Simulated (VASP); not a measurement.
Consider the following.

```yaml
crystal:
  lattice:
    - [0.00000, 3.02947, 3.02947]
    - [3.02947, 0.00000, 3.02947]
    - [3.02947, 3.02947, 0.00000]
  atoms:
    - { symbol: Sn, position: [0.00000, 0.00000, 0.00000] }
    - { symbol: Se, position: [0.50000, 0.50000, 0.50000] }
```

These are PBE GGA, VASP's PBE PAW potentials (set 64) (plane waves; VASP) values and carry that method's errors. Run with 400 eV cut-off, Gaussian smearing of 0.050 eV, potentials Sn_d Se.

Unless said otherwise, spin-orbit coupling is left out, though it shifts the bands of the heavy elements here.

Task: Give the energies of bands 7 to 13 at the high-symmetry points, in eV from the valence-band maximum.

Result: 
```json
[
 {"band": "7", "Γ": "-5.21", "X": "-6.09", "U": "-7.03", "L": "-8.04", "W": "-6.94"},
 {"band": "8", "Γ": "-2.22", "X": "-5.42", "U": "-5.02", "L": "-1.98", "W": "-4.67"},
 {"band": "9", "Γ": "-2.22", "X": "-3.63", "U": "-3.17", "L": "-1.98", "W": "-4.67"},
 {"band": "10", "Γ": "-2.22", "X": "-3.63", "U": "-2.52", "L": "-0.08", "W": "-0.90"},
 {"band": "11", "Γ": "4.16", "X": "3.01", "U": "3.11", "L": "0.42", "W": "1.39"},
 {"band": "12", "Γ": "4.16", "X": "5.15", "U": "3.47", "L": "1.17", "W": "4.64"},
 {"band": "13", "Γ": "4.16", "X": "5.15", "U": "5.16", "L": "1.17", "W": "4.64"}
]
```

The gap is indirect, 0.18 eV, from the valence maximum at L-W at 0.07 to the conduction minimum at L-W at 0.14.

The structure was generated: SnSe was put into the rock salt type (Fm-3m), which need not be its known phase. It was relaxed first, which changed the volume by +27 %.
